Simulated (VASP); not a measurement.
# SnAs: structure and properties in VASP, part 3 of 4

How well does PBEsol reproduce what experiment finds for SnAs? The cell is relaxed first, and properties follow on it. The start is a computed cell from the Materials Project.

VASP 6.6.1, plane waves and PAW; the level of theory is named at each step.

Still holding for the runs below: This run has no spin polarisation. Its electron count is odd, so without a moment it is a metal by construction.

So far. Step 4 (Single point with fields (PBEsol)): In this run the pressure is -0.03 GPa, small enough to go on; single stress components reach 0.03 GPa. Step 5 (Band structure (PBEsol)): There is no gap at this level. The relaxed cell has a = 5.717 Å (conventional setting).

### 6. Total and projected DOS (PBEsol)

Level of this step: PBEsol; plane waves and PAW (Sn_d, As) (VASP).

A density of states needs more k-points than a total energy, and tetrahedra (ISMEAR = -5) or a smearing that fits the mesh; LORBIT projects the states on the PAW spheres. The mesh is finer than in the run before.

Contents of INCAR:

```
SYSTEM = SnAs
PREC = Accurate
ENCUT = 400
EDIFF = 1E-06
NELM = 100
ISMEAR = -5
SIGMA = 0.05
LREAL = .FALSE.
ALGO = Normal
GGA = PS
NBANDS = 21
LORBIT = 11
LWAVE = .FALSE.
LCHARG = .FALSE.
KPAR = 2
NEDOS = 2001
```

Contents of POSCAR:

```
SnAs
1.0
    0.0000000000      2.8585767156      2.8585767156
    2.8585767156      0.0000000000      2.8585767156
    2.8585767156      2.8585767156      0.0000000000
Sn As
1 1
Direct
    0.5000000000      0.5000000000      0.5000000000
    0.0000000000      0.0000000000      0.0000000000
```

Contents of KPOINTS:

```
Automatic mesh
0
Gamma
10 10 10
0 0 0
```

The projector-augmented-wave data sets are Sn_d and As (PBE family, release 64).

The run is started by

```console
> mpirun -np 2 vasp_std
```

The log of the run:

```text
[... set-up lines as in an earlier step ...]
 entering main loop
       N       E                     dE             d eps       ncg     rms          rms(c)
DAV:   1     0.122039020607E+03    0.12204E+03   -0.76889E+03  2139   0.994E+02
DAV:   2     0.253430275956E+01   -0.11950E+03   -0.11351E+03  2088   0.312E+02
DAV:   3    -0.936084778666E+01   -0.11895E+02   -0.11808E+02  2326   0.723E+01
DAV:   4    -0.964551072574E+01   -0.28466E+00   -0.28454E+00  2388   0.116E+01
DAV:   5    -0.965089937799E+01   -0.53887E-02   -0.53876E-02  2295   0.173E+00    0.275E+00
DAV:   6    -0.954629039021E+01    0.10461E+00   -0.14709E-01  2970   0.349E+00    0.161E+00
DAV:   7    -0.953808269843E+01    0.82077E-02   -0.42193E-02  2623   0.127E+00    0.539E-01
DAV:   8    -0.953696858097E+01    0.11141E-02   -0.38699E-03  2690   0.545E-01    0.682E-02
DAV:   9    -0.953699677763E+01   -0.28197E-04   -0.30554E-04  2676   0.159E-01    0.588E-02
DAV:  10    -0.953699279775E+01    0.39799E-05   -0.29909E-05  2371   0.298E-02    0.268E-02
DAV:  11    -0.953698229415E+01    0.10504E-04   -0.82000E-06  2810   0.248E-02    0.400E-03
DAV:  12    -0.953698322986E+01   -0.93571E-06   -0.91240E-07  1675   0.604E-03
   1 F= -.95369832E+01 E0= -.95369832E+01  d E =0.000000E+00
 -----------------------------------------------------------------------------
|                                                                             |
|           W    W    AA    RRRRR   N    N  II  N    N   GGGG   !!!           |
|           W    W   A  A   R    R  NN   N  II  NN   N  G    G  !!!           |
|           W    W  A    A  R    R  N N  N  II  N N  N  G       !!!           |
|           W WW W  AAAAAA  RRRRR   N  N N  II  N  N N  G  GGG   !            |
|           WW  WW  A    A  R   R   N   NN  II  N   NN  G    G                |
|           W    W  A    A  R    R  N    N  II  N    N   GGGG   !!!           |
|                                                                             |
|     Tetrahedron method does not include variations of the Fermi             |
|     occupations, so forces and stress will be inaccurate. We suggest        |
|     using a different smearing scheme ISMEAR = 1 or 2 for metals in         |
|     relaxations.                                                            |
|                                                                             |
 -----------------------------------------------------------------------------
```

The job ended after 13 s (2 MPI ranks of Intel Xeon Platinum 8259CL at 2.50GHz (Skylake/Cascade Lake), shared host; peak memory 0.32 GiB; 26 s of CPU time).

OUTCAR, selected parts (step 6):

```text
   k-points           NKPTS =     47   k-points in BZ     NKDIM =     47   number of bands    NBANDS=     21

   NELECT =      19.0000    total number of electrons

 E-fermi :   6.9663

 k-point     1 :       0.0000    0.0000    0.0000
  band No.  band energies     occupation
    ...
      6      -6.2575      2.00000
      7       4.3008      2.00000
      8       5.8678      2.00000
      9       5.8678      2.00000
     10       5.8678      2.19338
     11      12.4340      0.00000
     12      12.4340      0.00000
     13      12.4340      0.00000
     14      12.9527      0.00000
     15      12.9527      0.00000
    ...

  Total       -0.0279073     -0.0279073     -0.0279073     -0.0000000     -0.0000000     -0.0000000
  in kB       -0.9570830     -0.9570830     -0.9570830     -0.0000000     -0.0000000     -0.0000000
  external PRESSURE =      -0.9570830 kB  Pullay stress =       0.0000000 kB

 POSITION                                       TOTAL-FORCE (eV/Angst)
 -----------------------------------------------------------------------------------
      2.85858      2.85858      2.85858        -0.000000      0.000000      0.000000
      0.00000      0.00000      0.00000         0.000000     -0.000000     -0.000000
 -----------------------------------------------------------------------------------
    total drift:                                0.000000      0.000000      0.000000

  FREE ENERGIE OF THE ION-ELECTRON SYSTEM (eV)
  ---------------------------------------------------
  free  energy   TOTEN  =        -9.5369832299 eV

  energy  without entropy=       -9.5369832299  energy(sigma->0) =       -9.53698323

[... 6 parts as in an earlier step ...]

[... 10 further parts left out ...]
```

With tetrahedra the forces and stress of a metal are not exact derivatives of the energy.

Numbers from this step:

- irreducible k-points: 47
- free energy (TOTEN): -9.537 eV
- Fermi energy: 6.966 eV
- pressure: -0.09571 GPa
- DOS at the Fermi level, one point of the energy grid: 0.8016 states/eV/cell

The density of states has structure finer than the step of the table below, so its rows give means over 1 eV, whole bins alone (the curve runs from -12.0 to 7.90 eV). Peaks (eV: height): total -10.5: 1.76, 3.7: 1.53, 4.8: 1.75, 6.3: 1.61; As p -1.2: 0.434, 0.4: 0.303, 4.8: 0.315, 6.3: 0.280; Sn p -3.2: 0.252, 2.3: 0.494, 4.9: 0.300, 7.2: 0.339; Sn s -7.6: 0.627, 0.4: 0.183; As s -10.5: 1.04.

States under -12.0 eV and over 7.9 eV are left out. The density of states by energy, zero at the Fermi level; means over each step; values in states/eV/cell:

| energy (eV) | total | As p | Sn p | Sn s | As s | Sn d | As d |
| --- | --- | --- | --- | --- | --- | --- | --- |
| -11 | 1.23 | 0.00415 | 0.0424 | 0.0557 | 0.663 | 0.0135 | 3.2e-4 |
| -10 | 0.105 | 9.0e-5 | 0.00255 | 0.00191 | 0.0620 | 0.00202 | 2.5e-5 |
| -9 | 3.4e-4 | 3.3e-5 | 3.7e-6 | 1.6e-4 | 7.3e-6 | 0 | 0 |
| -8 | 0.592 | 0.0511 | 0.00656 | 0.277 | 0.0235 | 0.00249 | 0.00124 |
| -7 | 0.866 | 0.0690 | 0.0155 | 0.389 | 0.0740 | 0.00405 | 0.00286 |
| -6 | 0.399 | 0.0359 | 0.0142 | 0.144 | 0.0633 | 0.00257 | 9.3e-4 |
| -5 | 0.523 | 0.0883 | 0.0814 | 0.0585 | 0.0285 | 0.00313 | 0.00131 |
| -4 | 0.811 | 0.170 | 0.147 | 0.0361 | 0.0184 | 0.00904 | 0.00290 |
| -3 | 1.20 | 0.299 | 0.221 | 0.0285 | 0.0136 | 0.0175 | 0.00497 |
| -2 | 1.20 | 0.333 | 0.195 | 0.0396 | 0.0158 | 0.0254 | 0.00651 |
| -1 | 1.09 | 0.333 | 0.145 | 0.0587 | 0.0175 | 0.0312 | 0.00741 |
| 0 | 0.893 | 0.195 | 0.144 | 0.117 | 0.0231 | 0.0236 | 0.0132 |
| 1 | 0.433 | 0.0765 | 0.0821 | 0.0529 | 0.0260 | 0.00883 | 0.00684 |
| 2 | 0.983 | 0.102 | 0.338 | 0.0221 | 0.0467 | 0.0176 | 0.0301 |
| 3 | 1.13 | 0.142 | 0.292 | 0.0338 | 0.0402 | 0.0432 | 0.0382 |
| 4 | 1.25 | 0.203 | 0.240 | 0.0519 | 0.0247 | 0.0575 | 0.0450 |
| 5 | 1.39 | 0.266 | 0.244 | 0.0396 | 0.0152 | 0.0603 | 0.0549 |
| 6 | 1.33 | 0.237 | 0.265 | 0.0277 | 0.0133 | 0.0666 | 0.0504 |
| 7 | 1.34 | 0.215 | 0.291 | 0.0164 | 0.0112 | 0.0869 | 0.0513 |

The finer mesh and the other smearing move the Fermi level by +0.01 eV from the 7×7×7 run, a small shift, which tests the Fermi level alone. Of the states within 0.3 eV of the Fermi level, the largest shares in the PAW spheres are As p 22 %, Sn p 16 % and Sn s 13 %. The rest lies in smaller channels or between the spheres.

### 7. Zone-centre phonons (PBEsol)

Zone-centre modes test whether the atoms sit at a minimum within this cell. IBRION = 8 takes the force constants from linear response, which needs tightly converged orbitals.

Contents of INCAR:

```
SYSTEM = SnAs
PREC = Accurate
ENCUT = 400
EDIFF = 1E-08
NELM = 100
ISMEAR = 1
SIGMA = 0.2
LREAL = .FALSE.
ALGO = Normal
GGA = PS
NBANDS = 15
LORBIT = 11
LWAVE = .FALSE.
LCHARG = .FALSE.
KPAR = 2
IBRION = 8
ISIF = 2
```

POSCAR is that of step 6.

Contents of KPOINTS:

```
Automatic mesh
0
Gamma
12 12 12
0 0 0
```

The run is started by

```console
> mpirun -np 2 vasp_std
```

The log of the run:

```text
[... set-up lines as in an earlier step ...]
 entering main loop
       N       E                     dE             d eps       ncg     rms          rms(c)
DAV:   1     0.985780981689E+02    0.98578E+02   -0.84765E+03  2230   0.137E+03
DAV:   2    -0.219892899677E+01   -0.10078E+03   -0.98353E+02  2419   0.333E+02
DAV:   3    -0.950815960338E+01   -0.73092E+01   -0.72830E+01  2741   0.784E+01
DAV:   4    -0.965792275410E+01   -0.14976E+00   -0.14974E+00  2510   0.126E+01
DAV:   5    -0.966218240650E+01   -0.42597E-02   -0.42596E-02  2946   0.202E+00    0.274E+00
DAV:   6    -0.955984366777E+01    0.10234E+00   -0.19186E-01  3258   0.481E+00    0.161E+00
DAV:   7    -0.955083625355E+01    0.90074E-02   -0.47180E-02  2923   0.180E+00    0.527E-01
DAV:   8    -0.954984059355E+01    0.99566E-03   -0.40605E-03  2692   0.722E-01    0.664E-02
DAV:   9    -0.954983739179E+01    0.32018E-05   -0.31092E-04  2901   0.205E-01    0.569E-02
DAV:  10    -0.954983736699E+01    0.24793E-07   -0.25557E-05  2654   0.356E-02    0.310E-02
DAV:  11    -0.954983536250E+01    0.20045E-05   -0.77904E-06  3286   0.291E-02    0.510E-03
DAV:  12    -0.954983502633E+01    0.33617E-06   -0.89744E-07  2769   0.100E-02    0.276E-03
DAV:  13    -0.954983500955E+01    0.16789E-07   -0.20389E-08  2406   0.143E-03    0.172E-03
DAV:  14    -0.954983499593E+01    0.13619E-07   -0.57183E-08  2700   0.287E-03    0.203E-04
DAV:  15    -0.954983500062E+01   -0.46916E-08   -0.35723E-09  1479   0.444E-04
   1 F= -.95498350E+01 E0= -.95505178E+01  d E =0.204832E-02
 Linear response reoptimize wavefunctions to high precision
DAV:   1    -0.954983500697E+01   -0.63474E-08   -0.22453E-10  1507   0.161E-04
DAV:   2    -0.954983500699E+01   -0.27740E-10   -0.39385E-11  1493   0.675E-05
 Linear response DOF=           2
 Linear response progress:
  Degree of freedom:   1/  2
       N       E                     dE             d eps       ncg     rms          rms(c)
RMM:   1    -0.211764799207E+00   -0.21176E+00    0.54038E-01  5914   0.120E+01
RMM:   2    -0.217568938971E+00   -0.58041E-02   -0.11673E-02  8622   0.949E-01    0.539E-02
RMM:   3    -0.217572998162E+00   -0.40592E-05   -0.88568E-04  9185   0.250E-01    0.281E-02
RMM:   4    -0.217434942175E+00    0.13806E-03   -0.59098E-05  9463   0.680E-02    0.987E-03
RMM:   5    -0.217394296107E+00    0.40646E-04   -0.86126E-06  9440   0.223E-02    0.260E-03
RMM:   6    -0.217393826421E+00    0.46969E-06   -0.15747E-06  9698   0.719E-03    0.114E-03
RMM:   7    -0.217393923457E+00   -0.97036E-07   -0.40426E-07  9714   0.276E-03    0.554E-04
RMM:   8    -0.217392275805E+00    0.16477E-05    0.67492E-07  9423   0.116E-03    0.398E-05
RMM:   9    -0.217391720893E+00    0.55491E-06    0.11813E-06  9940   0.548E-04    0.400E-05
RMM:  10    -0.217391707586E+00    0.13307E-07    0.11898E-06 10421   0.268E-04    0.446E-05
RMM:  11    -0.217391708561E+00   -0.97508E-09    0.66561E-07  9964   0.139E-04    0.409E-05
 first order change of Fermi-energy  -0.37637E-03
 force on displaced ion       1 direction 1 :  -1.510   0.000   0.000
 Linear response progress:
  Degree of freedom:   2/  2
       N       E                     dE             d eps       ncg     rms          rms(c)
RMM:   1    -0.422420343383E-01   -0.42242E-01    0.75135E-02 10198   0.101E+00
RMM:   2    -0.430541182027E-01   -0.81208E-03   -0.16123E-03  8899   0.216E-01    0.609E-02
RMM:   3    -0.431965736218E-01   -0.14246E-03   -0.13232E-04  9227   0.600E-02    0.337E-02
RMM:   4    -0.434220975180E-01   -0.22552E-03   -0.25661E-05  9121   0.314E-02    0.571E-03
RMM:   5    -0.434584536382E-01   -0.36356E-04   -0.17063E-06  9194   0.898E-03    0.231E-03
RMM:   6    -0.434464762196E-01    0.11977E-04   -0.95317E-08  9294   0.230E-03    0.994E-04
RMM:   7    -0.434431726538E-01    0.33036E-05   -0.84220E-09  9268   0.638E-04    0.500E-05
RMM:   8    -0.434432481829E-01   -0.75529E-07   -0.40009E-08  9673   0.156E-04    0.234E-05
RMM:   9    -0.434431872499E-01    0.60933E-07    0.70841E-10  9730   0.532E-05    0.776E-06
RMM:  10    -0.434431967536E-01   -0.95037E-08   -0.49117E-08 10045   0.140E-05    0.318E-06
 first order change of Fermi-energy   0.77782E-03
 force on displaced ion       2 direction 1 :  -1.492   0.000   0.000
 Linear response finished
```

Wall time 1.8 min (2 MPI ranks); peak memory 0.62 GiB.

From OUTCAR (step 7):

```text
   k-points           NKPTS =     72   k-points in BZ     NKDIM =     72   number of bands    NBANDS=     15

   NELECT =      19.0000    total number of electrons

  Total       -0.0325109     -0.0325109     -0.0325109     -0.0000000      0.0000000      0.0000000
  in kB       -1.1149625     -1.1149625     -1.1149625     -0.0000000      0.0000000      0.0000000
  external PRESSURE =      -1.1149625 kB  Pullay stress =       0.0000000 kB

 POSITION                                       TOTAL-FORCE (eV/Angst)
 -----------------------------------------------------------------------------------
      2.85858      2.85858      2.85858        -0.000000     -0.000000      0.000000
      0.00000      0.00000      0.00000         0.000000      0.000000      0.000000
 -----------------------------------------------------------------------------------
    total drift:                                0.000000      0.000000      0.000000

 Eigenvectors and eigenvalues of the dynamical matrix
 ----------------------------------------------------

   1 f  =    2.824105 THz    17.744376 2PiTHz   94.202007 cm-1    11.679555 meV
             X         Y         Z           dx          dy          dz
      2.858577  2.858577  2.858577     0.000000    0.624413    0.000000
      0.000000  0.000000  0.000000     0.000000   -0.781094    0.000000

   2 f  =    2.824105 THz    17.744376 2PiTHz   94.202007 cm-1    11.679555 meV
             X         Y         Z           dx          dy          dz
      2.858577  2.858577  2.858577    -0.624413    0.000000    0.000000
      0.000000  0.000000  0.000000     0.781094    0.000000    0.000000

   3 f  =    2.824105 THz    17.744376 2PiTHz   94.202007 cm-1    11.679555 meV
             X         Y         Z           dx          dy          dz
      2.858577  2.858577  2.858577     0.000000    0.000000   -0.624413
      0.000000  0.000000  0.000000     0.000000    0.000000    0.781094

   4 f/i=    0.008582 THz     0.053923 2PiTHz    0.286268 cm-1     0.035493 meV
             X         Y         Z           dx          dy          dz
      2.858577  2.858577  2.858577     0.781094    0.000000    0.000000
      0.000000  0.000000  0.000000     0.624413    0.000000    0.000000

   5 f/i=    0.008582 THz     0.053923 2PiTHz    0.286268 cm-1     0.035493 meV
             X         Y         Z           dx          dy          dz
      2.858577  2.858577  2.858577     0.000000   -0.781094    0.000000
      0.000000  0.000000  0.000000     0.000000   -0.624413    0.000000

   6 f/i=    0.008582 THz     0.053923 2PiTHz    0.286268 cm-1     0.035493 meV
             X         Y         Z           dx          dy          dz
      2.858577  2.858577  2.858577     0.000000    0.000000    0.781094
      0.000000  0.000000  0.000000     0.000000    0.000000    0.624413

 ELASTIC MODULI CONTR FROM IONIC RELAXATION (kBar)
 Direction    XX          YY          ZZ          XY          YZ          ZX
 --------------------------------------------------------------------------------
 XX           0.0000      0.0000      0.0000      0.0000      0.0000      0.0000
 YY           0.0000      0.0000      0.0000      0.0000      0.0000      0.0000
 ZZ           0.0000      0.0000      0.0000      0.0000      0.0000      0.0000
 XY           0.0000      0.0000      0.0000      0.0000      0.0000      0.0000
 YZ           0.0000      0.0000      0.0000      0.0000      0.0000      0.0000
 ZX           0.0000      0.0000      0.0000      0.0000      0.0000      0.0000
 --------------------------------------------------------------------------------

[... 6 parts as in an earlier step ...]

[... 4 further parts left out ...]
```

Energies printed during the response cycles are not total energies of the cell.

Numbers from this step:

| Property | Result |
| --- | --- |
| bands | 15 |
| irreducible k-points | 72 |
| pressure of the cell | -0.1115 GPa |
| largest force of the cell | 0 eV/Å |
| Fermi energy | 6.997 eV |

Modes at Γ, with each element's share of the kinetic energy:

| mode | frequency (cm⁻¹) | symmetry | Sn % | As % |
| --- | --- | --- | --- | --- |
| 1 | -0.3 | acoustic | 61 | 39 |
| 2 | -0.3 | acoustic | 61 | 39 |
| 3 | -0.3 | acoustic | 61 | 39 |
| 4 | 94.2 | T1u | 39 | 61 |
| 5 | 94.2 | T1u | 39 | 61 |
| 6 | 94.2 | T1u | 39 | 61 |

Displacements in mode 6 (94.2 cm⁻¹), the largest set to 1:
```
Sn1  0.00  0.64  0.00
As2  0.00 -1.00  0.00
```

The three acoustic modes lie within 0.3 cm⁻¹ of zero, and all others are real. By the characters of their eigenvectors the optical modes sort into (cm⁻¹) infrared active: T1u 94.

### 8. Core levels (PBEsol)

ICORELEVEL = 1 prints the core eigenvalues in the potential of the ground state.

Contents of INCAR:

```
SYSTEM = SnAs
PREC = Accurate
ENCUT = 400
EDIFF = 1E-06
NELM = 100
ISMEAR = 0
SIGMA = 0.05
LREAL = .FALSE.
ALGO = Normal
GGA = PS
NBANDS = 15
LORBIT = 11
LWAVE = .FALSE.
LCHARG = .FALSE.
KPAR = 2
ICORELEVEL = 1
```

POSCAR is that of step 7.

Contents of KPOINTS:

```
Automatic mesh
0
Gamma
7 7 7
0 0 0
```

The run is started by

```console
> mpirun -np 2 vasp_std
```

The log of the run:

```text
[... set-up lines as in an earlier step ...]
 entering main loop
       N       E                     dE             d eps       ncg     rms          rms(c)
[... 12 cycles as in an earlier step ...]
   1 F= -.95004886E+01 E0= -.94991888E+01  d E =-.259948E-02
```

Run time: 5.4 s. Hardware: 2 MPI ranks; peak memory 0.29 GiB.

Parts of OUTCAR (step 8):

```text
   NELECT =      19.0000    total number of electrons

 the core state eigenenergies are
   1-  1s -28996.0196  2s  -4367.4957  2p  -3919.1191  3s   -833.6974  3p   -687.2453
       3d   -461.9611  4s   -122.5608  4p    -78.3334
   2-  1s -11705.4951  2s  -1474.0374  2p  -1290.8695  3s   -177.9580  3p   -121.3365
       3d    -28.3554

 E-fermi :   6.9580

[... 19 parts as in an earlier step ...]

[... 2 further parts left out ...]
```

These are scalar-relativistic Kohn-Sham levels of the ground state, with no core hole, so they are not binding energies.

This step gave:

```
irreducible k-points : 20
free energy (TOTEN)  : -9.500 eV
Fermi energy         : 6.958 eV
pressure             : -0.03443 GPa
```

Kohn-Sham core levels. Core levels, by row:

| atom | shell | level below the Fermi level (eV) |
| --- | --- | --- |
| Sn1 | 1s | 29003 |
| Sn1 | 2s | 4374 |
| Sn1 | 2p | 3926 |
| Sn1 | 3s | 840.7 |
| Sn1 | 3p | 694.2 |
| Sn1 | 3d | 468.9 |
| Sn1 | 4s | 129.5 |
| Sn1 | 4p | 85.29 |
| As2 | 1s | 11712 |
| As2 | 2s | 1481 |
| As2 | 2p | 1298 |
| As2 | 3s | 184.9 |
| As2 | 3p | 128.3 |
| As2 | 3d | 35.31 |

(Continued in part 4 of 4.)

[Lines on the potential files, build, host, timing and source positions are cut from VASP's logs without a mark.]

[Logs are printed without paths, hosts, clocks, repeated set-up lines and the standing remarks that a program may print on its own settings, such as how far it seeks lower states.]

[Hosts, paths, dates, database ids (printed as entryN), source tags and the programs' standing remarks are cut or masked in the printed files.]

[A measured line is paired with the nearest computed mode of its activity, which favours agreement.]

[In band tables of VASP the shares of atoms and orbitals are scaled to a sum of 1 inside the atoms' spheres.]
